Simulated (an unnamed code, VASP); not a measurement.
Si2Au in VASP and in the unnamed code

```xyz
3
Lattice="0.0000 3.2496 0.0000 3.2496 0.0000 0.0000 1.6248 1.6248 -3.9914" Properties=species:S:1:pos:R:3 pbc="T T T"
Au    0.0000    0.0000    0.0000
Si    1.6248    1.6248   -1.3331
Si    3.2496    3.2496   -2.6583
```

Alike in both runs: task single point; functional r2SCAN; k mesh 8 × 8 × 8; occupations gaussian, width 0.0463 eV; no spin polarisation.

|  | VASP | unnamed code |
| --- | --- | --- |
| version | VASP 6.6.1 | unnamed code |
| potentials or method | VASP PAW PBE potentials, release 64 (Au, Si) | PAW plane waves |
| plane-wave cutoff (eV) | 520 | 500 |
| valence electrons in the cell | 19 | 27 |

The unnamed code gave:

* pressure (GPa): 25.8
* largest component of the traceless stress (GPa): 3.08
* rms of the force components (eV/Å): 0.344

Question: What did VASP give for the same quantities?

Answer: Pressure (GPa): 25.9; largest component of the traceless stress (GPa): 3.11; rms of the force components (eV/Å): 0.343.

Atom by atom the forces differ by 0.001 eV/Å (rms over components). The two sets of potentials don't hold the same shells in valence.

Caveats: so large a pressure means that the cell lies far from this level's equilibrium, or that cutoff or potentials fall short (VASP); the potentials were made for another functional, which shifts forces and pressure (VASP). The runs have no spin-orbit coupling, so splittings on Au are missing.
